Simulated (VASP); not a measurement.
A cell of As (a7) near equilibrium:

```
As
1.0
    3.73005    -1.90983    -0.00269
    3.73005     1.90983    -0.00269
    2.75447     0.00000     3.15810
As
2
Cartesian
  2.31960   0.00000   0.71595
  7.89495   0.00000   2.43678
```

The numbers are results of PBE GGA, VASP's PBE PAW potentials (set 64) (plane waves; VASP 6.6.1), not measurements.

```json
[
 {"run": "as it is", "ΔE (meV/atom)": "0.0", "σxx": "0.07", "σyy": "-0.02", "σzz": "-0.01", "largest shear component, with its sign (GPa)": "0.03", "largest force (eV/Å)": "0.004"},
 {"run": "after one change", "ΔE (meV/atom)": "11.4", "σxx": "4.11", "σyy": "1.33", "σzz": "2.15", "largest shear component, with its sign (GPa)": "-1.57", "largest force (eV/Å)": "0.378"}
]
```
Stress is in GPa, positive when the cell is compressed.

What was changed between the two runs?
(A) isotropic strain of +0.5 %
(B) uniaxial strain of -4.0 % along x
(C) uniaxial strain of +3.0 % along y with the ions relaxed
(D) isotropic strain of +4.0 %

B, uniaxial strain of -4.0 % along x

The crystal is elemental As in the a7 structure.
